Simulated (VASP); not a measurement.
# BeTe (I-4m2) in VASP: single point with r2SCAN

Aim: the single point of BeTe with r2SCAN.

Everything below comes from runs of VASP 6.6.1. Logs are shortened: lines on timing, memory, paths and dates and some standing lists are left out, and cuts for length are marked.

### 1 The cell of the first run

The structure is tetragonal, space group I-4m2 (No. 119). The conventional cell has a = 3.854 Å, b = 3.854 Å, c = 5.807 Å, α = 90.00°, β = 90.00°, γ = 90.00°. Be (site symmetry -4m2) has 4 Te at 2.41 Å within 3.2 Å. Within 3.2 Å of Te (site symmetry -4m2) lie 4 Be at 2.41 Å.

### 2 Single point, r2SCAN

File POSCAR:

```
BeTe
1.0
    3.8540000000      0.0000000000      0.0000000000
    0.0000000000      3.8540000000      0.0000000000
    0.0000000000      0.0000000000      5.8067346514
Be Te
2 2
Direct
    0.0000000000      0.0000000000      0.0000000000
    0.5000000000      0.5000000000      0.5000000000
    0.5000000000      0.0000000000      0.2500000000
    0.0000000000      0.5000000000      0.7500000000
```

File INCAR.step1:

```
SYSTEM = BeTe
PREC = Accurate ; ENCUT = 520
ISMEAR = 0 ; SIGMA = 0.01
LREAL = .FALSE. ; LASPH = .TRUE.
NELM = 100 ; NBANDS = 16
GGA = PE ; ALGO = Normal
EDIFF = 1E-4 ; LWAVE = .TRUE.
LCHARG = .FALSE.
```

File INCAR.step2:

```
SYSTEM = BeTe
PREC = Accurate ; ENCUT = 520
EDIFF = 1E-6 ; ISMEAR = 0
SIGMA = 0.01 ; LREAL = .FALSE.
LASPH = .TRUE. ; NELM = 100
ALGO = Normal ; ISIF = 2
LWAVE = .FALSE. ; LCHARG = .FALSE.
METAGGA = R2SCAN ; LMIXTAU = .TRUE.
NBANDS = 16 ; ISTART = 1
```

File KPOINTS:

```
Automatic mesh
0
G
  6 6 4
  0 0 0
```

Potentials or basis: VASP PAW PBE potentials, release 64 (Be, Te).

Command:

```
cat potpaw_PBE.64/Be/POTCAR potpaw_PBE.64/Te/POTCAR > POTCAR
cp INCAR.step1 INCAR
mpirun -np 1 vasp_std > vasp.out
cp INCAR.step2 INCAR
mpirun -np 1 vasp_std > vasp.out
```

OUTCAR:

```text
SYSTEM = BeTe
   PREC = Accurate
   ENCUT = 520
   EDIFF = 1E-6
   ISMEAR = 0
   LREAL = .FALSE.
   LASPH = .TRUE.
   NELM = 100
   ISIF = 2
   METAGGA = R2SCAN
   ISTART = 1

 ion  position               nearest neighbor table
   1  0.000  0.000  0.000-   3 2.41   4 2.41   4 2.41   3 2.41
   2  0.500  0.500  0.500-   3 2.41   4 2.41   3 2.41   4 2.41
   3  0.500  0.000  0.250-   1 2.41   2 2.41   2 2.41   1 2.41
   4  0.000  0.500  0.750-   1 2.41   2 2.41   1 2.41   2 2.41

  LATTYP: Found a simple tetragonal cell.
 ALAT       =     3.8540000000
 C/A-ratio  =     1.5066773875

  Lattice vectors:

 A1 = (   3.8540000000,   0.0000000000,   0.0000000000)
 A2 = (   0.0000000000,   3.8540000000,   0.0000000000)
 A3 = (   0.0000000000,   0.0000000000,   5.8067346514)

Analysis of symmetry for initial positions (statically):
=====================================================================
 Subroutine PRICEL returns following result:

  LATTYP: Found a body centered tetragonal cell.
 ALAT       =     3.8540000000
 C/A-ratio  =     1.5066773875

  Lattice vectors:

 A1 = (   1.9270000000,  -1.9270000000,  -2.9033673257)
 A2 = (  -1.9270000000,   1.9270000000,  -2.9033673257)
 A3 = (   1.9270000000,   1.9270000000,   2.9033673257)

   2 primitive cells build up your supercell.

 Routine SETGRP: Setting up the symmetry group for a
 simple tetragonal supercell.

 Subroutine GETGRP returns: Found  8 space group operations
 (whereof  8 operations were pure point group operations)
 out of a pool of 16 trial point group operations.

The static configuration has the point symmetry D_2d.

Analysis of symmetry for dynamics (positions and initial velocities):
=====================================================================
 Subroutine PRICEL returns following result:

  LATTYP: Found a body centered tetragonal cell.
 ALAT       =     3.8540000000
 C/A-ratio  =     1.5066773875

  Lattice vectors:

 A1 = (   1.9270000000,  -1.9270000000,  -2.9033673257)
 A2 = (  -1.9270000000,   1.9270000000,  -2.9033673257)
 A3 = (   1.9270000000,   1.9270000000,   2.9033673257)

   2 primitive cells build up your supercell.

 Routine SETGRP: Setting up the symmetry group for a
 simple tetragonal supercell.

 Subroutine GETGRP returns: Found  8 space group operations
 (whereof  8 operations were pure point group operations)
 out of a pool of 16 trial point group operations.

The dynamic configuration has the point symmetry D_2d.

 Subroutine INISYM returns: Found  8 space group operations
 (whereof  8 operations are pure point group operations),
 and found     2 'primitive' translations

----------------------------------------------------------------------------------------

                                     Primitive cell

  volume of cell :      43.1246

  direct lattice vectors                    reciprocal lattice vectors
     1.927000000 -1.927000000 -2.903367326     0.259470680  0.000000000 -0.172213828
    -1.927000000  1.927000000 -2.903367326     0.000000000  0.259470680 -0.172213828
     1.927000000  1.927000000  2.903367326     0.259470680  0.259470680  0.000000000

  length of vectors
     3.981984408  3.981984408  3.981984408     0.311420353  0.311420353  0.366946954

  position of ions in fractional coordinates (direct lattice)
     0.000000000  0.000000000  0.000000000
     0.250000000  0.750000000  0.500000000

  ion indices of the primitive-cell ions
   primitive index   ion index
                 1           1
                 2           3

----------------------------------------------------------------------------------------

 KPOINTS: Automatic mesh

Automatic generation of k-mesh.
 Grid dimensions read from file:
 generate k-points for:    6    6    4

 Generating k-lattice:

  Cartesian coordinates                     Fractional coordinates (reciprocal lattice)
     0.043245113  0.000000000  0.000000000     0.166666667  0.000000000  0.000000000
     0.000000000  0.043245113  0.000000000     0.000000000  0.166666667  0.000000000
     0.000000000  0.000000000  0.043053457     0.000000000  0.000000000  0.250000000

  Length of vectors
     0.043245113  0.043245113  0.043053457

  Shift w.r.t. Gamma in fractional coordinates (k-lattice)
     0.000000000  0.000000000  0.000000000

 Subroutine IBZKPT returns following result:
 ===========================================

 Found     30 irreducible k-points:

 Following reciprocal coordinates:
            Coordinates               Weight
  0.000000  0.000000  0.000000      1.000000
  0.166667  0.000000  0.000000      4.000000
  0.333333  0.000000  0.000000      4.000000
  0.500000  0.000000  0.000000      2.000000
  0.166667  0.166667  0.000000      4.000000
  0.333333  0.166667  0.000000      8.000000
[... 16 lines left out ...]
  0.333333  0.000000  0.500000      4.000000
  0.500000  0.000000  0.500000      2.000000
 [... further k-points ...]
   k-points           NKPTS =     30   k-points in BZ     NKDIM =     30   number of bands    NBANDS=     16
   number of dos      NEDOS =    301   number of ions     NIONS =      4
   total plane-waves  NPLWV =  43200
   dimension x,y,z NGX =    30 NGY =   30 NGZ =   48
   dimension x,y,z NGXF=    60 NGYF=   60 NGZF=   96
   ions per type =               2   2
   NGX,Y,Z   is equivalent  to a cutoff of  12.94, 12.94, 13.74 a.u.
   NGXF,Y,Z  is equivalent  to a cutoff of  25.88, 25.88, 27.48 a.u.
 SYSTEM =  BeTe
   PREC   = accura    normal or accurate (medium, high low for compatibility)
   ISTART =      1    job   : 0-new  1-cont  2-samecut
   ICHARG =      0    charge: 1-file 2-atom 10-const
   ISPIN  =      1    spin polarized calculation?
   LNONCOLLINEAR =      F non collinear calculations
   LSORBIT =      F    spin-orbit coupling
   LASPH  =      T    aspherical Exc in radial PAW
   ENCUT  =  520.0 eV  38.22 Ry    6.18 a.u.   7.17  7.17 10.80*2*pi/ulx,y,z
   NELM   =    100;   NELMIN=  2; NELMDL=  0     # of ELM steps
   EDIFF  = 0.1E-05   stopping-criterion for ELM
   LREAL  =      F    real-space projection
   EDIFFG = 0.1E-04   stopping-criterion for IOM
   NSW    =      0    number of steps for IOM
   IBRION =     -1    ionic relax: 0-MD 1-quasi-New 2-CG
   NFREE  =      0    steps in history (QN), initial steepest desc. (CG)
   ISIF   =      2    stress and relaxation
   ISYM   =      2    0-nonsym 1-usesym 2-fastsym
   POTIM  = 0.5000    time-step for ionic-motion
   TEBEG  =    0.0;   TEEND  =   0.0 temperature during run
   PSTRESS=    0.0 pullay stress
   NELECT =      16.0000    total number of electrons
   NUPDOWN=      -1.0000    fix difference up-down
   EMIN   =  10.00;   EMAX   =-10.00  energy-range for DOS
   EFERMI =   0.00;   METHOD = LEGACY
   ISMEAR =     0;   SIGMA  =   0.01  broadening in eV -4-tet -1-fermi 0-gaus
   EFERMI_NEDOS =   21; number of points for ismear=-14 and -15
   IALGO  =     38    algorithm
   IMIX   =      4    mixing-type and parameters
     AMIX     =   0.40;   BMIX     =  1.00
     AMIX_MAG =   1.60;   BMIX_MAG =  1.00
  volume/ion in A,a.u.               =      21.56       145.51
  Fermi-wavevector in a.u.,A,eV,Ry     =   0.933676  1.764392 11.860900  0.871752
  Thomas-Fermi vector in A             =   2.060403
   LORBIT       =      0    0 simple, 1 ext, 2 COOP (PROOUT), +10 PAW based schemes
   METAGGA = R2SCAN    functional components
   LHFCALC =     F    Hartree Fock is set to
   AEXX    =    0.0000 exact exchange contribution
   IVDW    =     0    specifies the selected vdW correction
   LEPSILON=     F    determine dielectric tensor
   LRPA    =     F    only Hartree local field effects (RPA)
 non-spin polarized calculation
 Gauss-broadening in eV      SIGMA  =   0.01
  energy-cutoff  :      520.00
  volume of cell :       86.25
 maximum number of plane-waves:      2344
 NGX is ok and might be reduce to    30
   NGX = 15   NGY = 15   NGZ = 21

 number of electron      16.0000001 magnetization

 Free energy of the ion-electron system (eV)
  ---------------------------------------------------
  ext. energy  EPLUGINS =         0.00000000
  ---------------------------------------------------
  free energy    TOTEN  =       -61.26783436 eV

  energy without entropy =      -61.26783436  energy(sigma->0) =      -61.26783436

 E-fermi :   5.5588     XC(G=0):  -9.6279

 val. band max:        5.4813980328   @ k =   0.0000   0.0000   0.0000
 cond. band min:       7.4413521973   @ k =   0.5000   0.5000   0.0000
 fundamental gap:      1.9599541645
 Fermi energy:         5.5588174926

 k-point     1 :       0.0000    0.0000    0.0000
  band No.  band energies     occupation
      1      -7.6879      2.00000
      2      -5.7740      2.00000
      3      -0.4327      2.00000
      4       2.7897      2.00000
      5       2.7897      2.00000
      6       5.0678      2.00000
[... 8 lines left out ...]
     15      14.4660      0.00000
     16      15.3995      0.00000

 k-point     2 :       0.1667    0.0000    0.0000
  band No.  band energies     occupation
      1      -7.4832      2.00000
      2      -5.7271      2.00000
      3      -0.2212      2.00000
      4       1.8020      2.00000
      5       2.9990      2.00000
      6       3.9600      2.00000
[... 8 lines left out ...]
     15      14.9550      0.00000
     16      14.9926      0.00000

 k-point     3 :       0.3333    0.0000    0.0000
  band No.  band energies     occupation
      1      -6.9223      2.00000
      2      -5.7662      2.00000
      3       0.2007      2.00000
      4       0.9045      2.00000
      5       1.8868      2.00000
      6       3.0885      2.00000
[... 8 lines left out ...]
     15      13.3646      0.00000
     16      13.7370      0.00000

 k-point     4 :       0.5000    0.0000    0.0000
  band No.  band energies     occupation
      1      -6.2151      2.00000
      2      -6.2151      2.00000
      3       0.5330      2.00000
      4       0.5330      2.00000
      5       1.7327      2.00000
      6       1.7327      2.00000
[... 8 lines left out ...]
     15      12.5850      0.00000
     16      12.5850      0.00000

 k-point     5 :       0.1667    0.1667    0.0000
  band No.  band energies     occupation
      1      -7.2817      2.00000
      2      -5.6682      2.00000
      3      -0.0242      2.00000
      4       1.8872      2.00000
      5       2.1273      2.00000
      6       3.7220      2.00000
[... 8 lines left out ...]
     15      13.4406      0.00000
     16      13.7233      0.00000

 k-point     6 :       0.3333    0.1667    0.0000
  band No.  band energies     occupation
      1      -6.7333      2.00000
      2      -5.6655      2.00000
      3       0.3084      2.00000
      4       1.0972      2.00000
      5       1.8596      2.00000
      6       2.6069      2.00000
[... 8 lines left out ...]
     15      12.1844      0.00000
     16      13.6430      0.00000
[... 267 lines left out ...]
 k-point    21 :       0.0000    0.0000    0.5000
  band No.  band energies     occupation
      1      -6.9235      2.00000
      2      -6.9235      2.00000
      3       2.0358      2.00000
      4       2.0358      2.00000
      5       3.7680      2.00000
      6       3.7680      2.00000
[... 8 lines left out ...]
     15      12.4080      0.00000
     16      12.4080      0.00000

 k-point    22 :       0.1667    0.0000    0.5000
  band No.  band energies     occupation
      1      -6.7612      2.00000
      2      -6.7612      2.00000
      3       1.3923      2.00000
      4       1.3923      2.00000
      5       3.4798      2.00000
      6       3.4798      2.00000
[... 8 lines left out ...]
     15      11.9768      0.00000
     16      11.9768      0.00000

 k-point    23 :       0.3333    0.0000    0.5000
  band No.  band energies     occupation
      1      -6.3797      2.00000
      2      -6.3797      2.00000
      3       0.0087      2.00000
      4       0.0087      2.00000
      5       3.6252      2.00000
      6       3.6252      2.00000
[... 8 lines left out ...]
     15      13.8798      0.00000
     16      13.8798      0.00000

 k-point    24 :       0.5000    0.0000    0.5000
  band No.  band energies     occupation
      1      -6.1469      2.00000
      2      -6.1469      2.00000
      3      -0.6515      2.00000
      4      -0.6515      2.00000
      5       3.8077      2.00000
      6       3.8077      2.00000
[... 8 lines left out ...]
     15      13.8558      0.00000
     16      13.8558      0.00000

 [... further k-points ...]

------------------------ aborting loop because EDIFF is reached ----------------------------------------

  FORCE on cell =-STRESS in cart. coord.  units (eV):
  Direction    XX          YY          ZZ          XY          YZ          ZX
  --------------------------------------------------------------------------------------
  -------------------------------------------------------------------------------------
  Total        2.6730896      2.6730896      0.1247240      0.0000000      0.0000000      0.0000000
  in kB       49.6556538     49.6556538      2.3168896      0.0000000      0.0000000      0.0000000
  external PRESSURE =      33.8760657 kB  Pullay stress =       0.0000000 kB

 VOLUME and BASIS-vectors are now :
 -----------------------------------------------------------------------------
  energy-cutoff  :      520.00
  volume of cell :       86.25
      direct lattice vectors                 reciprocal lattice vectors
     3.854000000  0.000000000  0.000000000     0.259470680  0.000000000  0.000000000
     0.000000000  3.854000000  0.000000000     0.000000000  0.259470680  0.000000000
     0.000000000  0.000000000  5.806734651     0.000000000  0.000000000  0.172213828

 POSITION                                       TOTAL-FORCE (eV/Angst)
 -----------------------------------------------------------------------------------
      0.00000      0.00000      0.00000         0.000000     -0.000000     -0.000000
      1.92700      1.92700      2.90337        -0.000000     -0.000000     -0.000000
      1.92700      0.00000      1.45168         0.000000      0.000000     -0.000000
      0.00000      1.92700      4.35505         0.000000      0.000000      0.000000
 -----------------------------------------------------------------------------------
    total drift:                               -0.000000     -0.000000     -0.000000

  FREE ENERGIE OF THE ION-ELECTRON SYSTEM (eV)
  ---------------------------------------------------
  free  energy   TOTEN  =       -61.2678343559 eV

  energy  without entropy=      -61.2678343559  energy(sigma->0) =      -61.26783436
```

Wall time 4.1 min (1 thread of Intel Xeon Platinum 8259CL at 2.50GHz (Skylake/Cascade Lake), shared host); peak memory 0.22 GiB.

Results:

| Item | Value |
| --- | --- |
| Free energy | -61.2678 eV |
| Pressure | 3.4 GPa |
| Band gap on the k mesh | 1.96 eV |

Levels at points of the mesh, in eV from the valence-band top:
| k point | band 4 | band 5 | band 6 | band 7 | band 8 | band 9 | band 10 | band 11 | band 12 | band 13 |
| --- | --- | --- | --- | --- | --- | --- | --- | --- | --- | --- |
| (0.00, 0.00, 0.00) | -2.69 | -2.69 | -0.41 | 0.00 | 0.00 | 2.45 | 3.17 | 3.82 | 3.82 | 3.95 |
| (0.50, 0.00, 0.00) | -4.95 | -3.75 | -3.75 | -1.12 | -1.12 | 4.47 | 4.47 | 5.94 | 5.94 | 6.31 |
| (0.50, 0.50, 0.00) | -5.55 | -3.23 | -3.23 | -3.10 | -3.10 | 1.96 | 1.96 | 2.63 | 2.63 | 10.28 |
| (0.00, 0.00, 0.50) | -3.45 | -1.71 | -1.71 | -1.71 | -1.71 | 3.04 | 3.04 | 4.78 | 4.78 | 6.93 |
| (0.50, 0.00, 0.50) | -6.13 | -1.67 | -1.67 | -1.06 | -1.06 | 3.32 | 3.32 | 4.85 | 4.85 | 5.08 |
| (0.50, 0.50, 0.50) | -5.04 | -4.18 | -4.18 | -3.57 | -3.57 | 5.07 | 5.07 | 5.45 | 5.45 | 5.62 |

Caveat: the PAW data sets were made with another functional, which shifts forces and pressure a little; spin-orbit coupling is left out, which moves the levels of the heavy elements. A k mesh can miss the band edges.
